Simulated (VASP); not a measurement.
OSZICAR of a VASP run on Al₃₆W₇S₁₄:

OSZICAR:
```
...
   3 F= -.31244031E+03 E0= -.31243142E+03  d E =-.186114E-01
       N       E                     dE             d eps       ncg     rms          rms(c)
DAV:   1    -0.293731700154E+03   -0.11582E-01   -0.58026E-01  1184   0.159E+00    0.516E-01
DAV:   2    -0.293733513409E+03   -0.18133E-02   -0.33462E-02  1440   0.468E-01    0.326E-01
DAV:   3    -0.293736748357E+03   -0.32349E-02   -0.10439E-02  1464   0.383E-01    0.271E-01
DAV:   4    -0.293733974069E+03    0.27743E-02   -0.11111E-02  1512   0.386E-01    0.225E-01
DAV:   5    -0.293733218914E+03    0.75515E-03   -0.20146E-03  1512   0.119E-01    0.131E-01
DAV:   6    -0.293733155681E+03    0.63234E-04   -0.60735E-04  1632   0.781E-02    0.389E-02
DAV:   7    -0.293733122600E+03    0.33081E-04   -0.26107E-04  1432   0.390E-02    0.208E-02
DAV:   8    -0.293733125198E+03   -0.25978E-05   -0.38970E-05  1224   0.159E-02
   4 F= -.31245631E+03 E0= -.31244701E+03  d E =-.160013E-01
       N       E                     dE             d eps       ncg     rms          rms(c)
DAV:   1    -0.293733541802E+03   -0.41920E-03   -0.28953E-01  1184   0.112E+00    0.370E-01
DAV:   2    -0.293734381071E+03   -0.83927E-03   -0.16951E-02  1448   0.315E-01    0.231E-01
DAV:   3    -0.293734643639E+03   -0.26257E-03   -0.17028E-03  1504   0.140E-01    0.165E-01
DAV:   4    -0.293736536058E+03   -0.18924E-02   -0.60643E-03  1664   0.277E-01    0.196E-01
DAV:   5    -0.293734301536E+03    0.22345E-02   -0.29862E-03  1640   0.183E-01    0.629E-02
DAV:   6    -0.293734318178E+03   -0.16642E-04   -0.44909E-04  1624   0.522E-02    0.231E-02
DAV:   7    -0.293734304898E+03    0.13280E-04   -0.11832E-04  1488   0.258E-02    0.165E-02
DAV:   8    -0.293734303843E+03    0.10556E-05   -0.12803E-05   992   0.819E-03
   5 F= -.31245961E+03 E0= -.31245009E+03  d E =-.192999E-01
       N       E                     dE             d eps       ncg     rms          rms(c)
DAV:   1    -0.293734892096E+03   -0.58720E-03   -0.22347E-01  1184   0.997E-01    0.311E-01
DAV:   2    -0.293736106656E+03   -0.12146E-02   -0.12672E-02  1464   0.299E-01    0.217E-01
DAV:   3    -0.293738634356E+03   -0.25277E-02   -0.86058E-03  1480   0.343E-01    0.254E-01
DAV:   4    -0.293735810649E+03    0.28237E-02   -0.51972E-03  1560   0.254E-01    0.168E-01
DAV:   5    -0.293735850129E+03   -0.39481E-04   -0.59653E-04  1624   0.582E-02    0.813E-02
DAV:   6    -0.293735825353E+03    0.24776E-04   -0.33621E-04  1672   0.599E-02    0.356E-02
DAV:   7    -0.293735819792E+03    0.55617E-05   -0.79535E-05  1368   0.245E-02
   6 F= -.31246769E+03 E0= -.31245831E+03  d E =-.807909E-02
       N       E                     dE             d eps       ncg     rms          rms(c)
DAV:   1    -0.293729742093E+03    0.60833E-02   -0.45192E-01  1184   0.142E+00    0.453E-01
DAV:   2    -0.293731973971E+03   -0.22319E-02   -0.25971E-02  1456   0.411E-01    0.316E-01
DAV:   3    -0.293735261748E+03   -0.32878E-02   -0.11633E-02  1480   0.396E-01    0.332E-01
DAV:   4    -0.293731795610E+03    0.34661E-02   -0.84356E-03  1520   0.324E-01    0.238E-01
DAV:   5    -0.293731693352E+03    0.10226E-03   -0.11062E-03  1584   0.803E-02    0.102E-01
DAV:   6    -0.293731655878E+03    0.37474E-04   -0.50091E-04  1768   0.788E-02    0.442E-02
DAV:   7    -0.293731647098E+03    0.87801E-05   -0.16545E-04  1416   0.366E-02    0.239E-02
DAV:   8    -0.293731650028E+03   -0.29301E-05   -0.35911E-05  1304   0.123E-02
   7 F= -.31247288E+03 E0= -.31246373E+03  d E =-.132706E-01
       N       E                     dE             d eps       ncg     rms          rms(c)
DAV:   1    -0.293732406624E+03   -0.75953E-03   -0.30216E-01  1184   0.114E+00    0.339E-01
DAV:   2    -0.293733156923E+03   -0.75030E-03   -0.11917E-02  1456   0.258E-01    0.141E-01
DAV:   3    -0.293733897834E+03   -0.74091E-03   -0.26186E-03  1600   0.177E-01    0.119E-01
DAV:   4    -0.293733216764E+03    0.68107E-03   -0.26400E-03  1560   0.182E-01    0.836E-02
DAV:   5    -0.293733054294E+03    0.16247E-03   -0.52735E-04  1416   0.643E-02    0.397E-02
DAV:   6    -0.293733065637E+03   -0.11343E-04   -0.14709E-04  1592   0.306E-02    0.176E-02
DAV:   7    -0.293733067280E+03   -0.16432E-05   -0.29484E-05  1192   0.123E-02
   8 F= -.31247947E+03 E0= -.31247065E+03  d E =-.658881E-02
       N       E                     dE             d eps       ncg     rms          rms(c)
DAV:   1    -0.293730065004E+03    0.30006E-02   -0.19419E-01  1184   0.910E-01    0.275E-01
DAV:   2    -0.293730563573E+03   -0.49857E-03   -0.76640E-03  1464   0.204E-01    0.110E-01
DAV:   3    -0.293730827722E+03   -0.26415E-03   -0.11091E-03  1592   0.111E-01    0.846E-02
DAV:   4    -0.293730703683E+03    0.12404E-03   -0.14970E-03  1568   0.137E-01    0.693E-02
DAV:   5    -0.293730513385E+03    0.19030E-03   -0.37710E-04  1416   0.625E-02    0.282E-02
DAV:   6    -0.293730524969E+03   -0.11584E-04   -0.11768E-04  1592   0.251E-02    0.132E-02
DAV:   7    -0.293730525376E+03   -0.40667E-06   -0.15517E-05   920   0.969E-03
   9 F= -.31248108E+03 E0= -.31247243E+03  d E =-.819952E-02
       N       E                     dE             d eps       ncg     rms          rms(c)
DAV:   1    -0.293729807584E+03    0.71739E-03   -0.17013E-01  1200   0.857E-01    0.210E-01
DAV:   2    -0.293730190272E+03   -0.38269E-03   -0.61852E-03  1480   0.190E-01    0.116E-01
DAV:   3    -0.293730800653E+03   -0.61038E-03   -0.21023E-03  1544   0.156E-01    0.983E-02
DAV:   4    -0.293730195625E+03    0.60503E-03   -0.19724E-03  1560   0.157E-01    0.766E-02
DAV:   5    -0.293730118004E+03    0.77620E-04   -0.33495E-04  1416   0.433E-02    0.363E-02
DAV:   6    -0.293730108516E+03    0.94884E-05   -0.67480E-05  1432   0.292E-02
  10 F= -.31248473E+03 E0= -.31247614E+03  d E =-.364800E-02
       N       E                     dE             d eps       ncg     rms          rms(c)
DAV:   1    -0.293727453522E+03    0.26645E-02   -0.11789E-01  1200   0.713E-01    0.180E-01
DAV:   2    -0.293727726054E+03   -0.27253E-03   -0.42815E-03  1472   0.157E-01    0.973E-02
DAV:   3    -0.293728179229E+03   -0.45317E-03   -0.15399E-03  1528   0.132E-01    0.829E-02
DAV:   4    -0.293727737460E+03    0.44177E-03   -0.14931E-03  1480   0.137E-01    0.638E-02
DAV:   5    -0.293727674311E+03    0.63149E-04   -0.24378E-04  1376   0.388E-02    0.269E-02
DAV:   6    -0.293727669274E+03    0.50373E-05   -0.55224E-05  1344   0.225E-02
  11 F= -.31248568E+03 E0= -.31247710E+03  d E =-.459860E-02
       N       E                     dE             d eps       ncg     rms          rms(c)
DAV:   1    -0.293726511886E+03    0.11624E-02   -0.42856E-02  1168   0.420E-01    0.172E-01
DAV:   2    -0.293726722461E+03   -0.21058E-03   -0.26543E-03  1472   0.115E-01    0.714E-02
DAV:   3    -0.293726720897E+03    0.15643E-05   -0.11634E-04  1584   0.296E-02    0.493E-02
DAV:   4    -0.293726867649E+03   -0.14675E-03   -0.32871E-04  1064   0.632E-02    0.412E-02
DAV:   5    -0.293726715558E+03    0.15209E-03   -0.32600E-04  1064   0.640E-02    0.193E-02
DAV:   6    -0.293726713882E+03    0.16756E-05   -0.47572E-05  1216   0.166E-02
  12 F= -.31248676E+03 E0= -.31247819E+03  d E =-.108736E-02
       N       E                     dE             d eps       ncg     rms          rms(c)
DAV:   1    -0.293725106456E+03    0.16091E-02   -0.31782E-02  1168   0.362E-01    0.150E-01
DAV:   2    -0.293725265521E+03   -0.15906E-03   -0.20308E-03  1496   0.996E-02    0.606E-02
DAV:   3    -0.293725263204E+03    0.23171E-05   -0.91577E-05  1512   0.240E-02    0.402E-02
DAV:   4    -0.293725264142E+03   -0.93793E-06   -0.21709E-05   992   0.160E-02
  13 F= -.31248707E+03 E0= -.31247852E+03  d E =-.139166E-02
       N       E                     dE             d eps       ncg     rms          rms(c)
DAV:   1    -0.293723897361E+03    0.13658E-02   -0.28313E-02  1168   0.344E-01    0.669E-02
DAV:   2    -0.293724761206E+03   -0.86385E-03   -0.25894E-03  1584   0.172E-01    0.793E-02
DAV:   3    -0.293723975939E+03    0.78527E-03   -0.23431E-03  1512   0.172E-01    0.326E-02
DAV:   4    -0.293723902757E+03    0.73182E-04   -0.23727E-04  1408   0.472E-02    0.238E-02
DAV:   5    -0.293723908837E+03   -0.60795E-05   -0.70146E-05  1432   0.168E-02
  14 F= -.31248785E+03 E0= -.31247931E+03  d E =-.784803E-03
       N       E                     dE             d eps       ncg     rms          rms(c)
DAV:   1    -0.293719296995E+03    0.46058E-02   -0.16397E-01  1168   0.822E-01    0.160E-01
DAV:   2    -0.293719652353E+03   -0.35536E-03   -0.51558E-03  1520   0.173E-01    0.873E-02
DAV:   3    -0.293720208884E+03   -0.55653E-03   -0.20868E-03  1472   0.154E-01    0.871E-02
DAV:   4    -0.293719587024E+03    0.62186E-03   -0.15313E-03  1464   0.140E-01    0.565E-02
DAV:   5    -0.293719545096E+03    0.41929E-04   -0.20427E-04  1448   0.376E-02    0.342E-02
DAV:   6    -0.293719552393E+03   -0.72977E-05   -0.54556E-05  1416   0.173E-02
  15 F= -.31248863E+03 E0= -.31248012E+03  d E =-.155639E-02
       N       E                     dE             d eps       ncg     rms          rms(c)
DAV:   1    -0.293717849856E+03    0.16952E-02   -0.29334E-02  1168   0.344E-01    0.123E-01
DAV:   2    -0.293718001162E+03   -0.15131E-03   -0.16362E-03  1584   0.928E-02    0.534E-02
DAV:   3    -0.293718183063E+03   -0.18190E-03   -0.61372E-04  1576   0.923E-02    0.583E-02
DAV:   4    -0.293717978887E+03    0.20418E-03   -0.37258E-04  1120   0.695E-02    0.337E-02
DAV:   5    -0.293717978226E+03    0.66053E-06   -0.35693E-05  1144   0.141E-02
  16 F= -.31248912E+03 E0= -.31248062E+03  d E =-.497305E-03
```

### Question
Which electronic solver shows in the log?

### Answer
It is blocked Davidson (ALGO = Normal, or the opening steps of other solvers). The INCAR had ALGO = Normal.

### Question
Can the final energy be trusted as converged?

### Answer
The run converged. It stopped with EDIFF = 1E-5, NELM = 100, NSW = 70 and EDIFFG = -0.03 after 16 ionic steps (PBE GGA with D3 dispersion (Becke-Johnson damping), plane waves, VASP's PBE PAW potentials (set 64)).

The cell is a WS₂ monolayer on an Al slab, with the Al compressed in plane to fit the WS₂ lattice. Only the atoms were relaxed and the cell was held fixed, so the energy includes that strain. The log shows convergence of the electronic and ionic steps, not with cutoff or k-mesh.
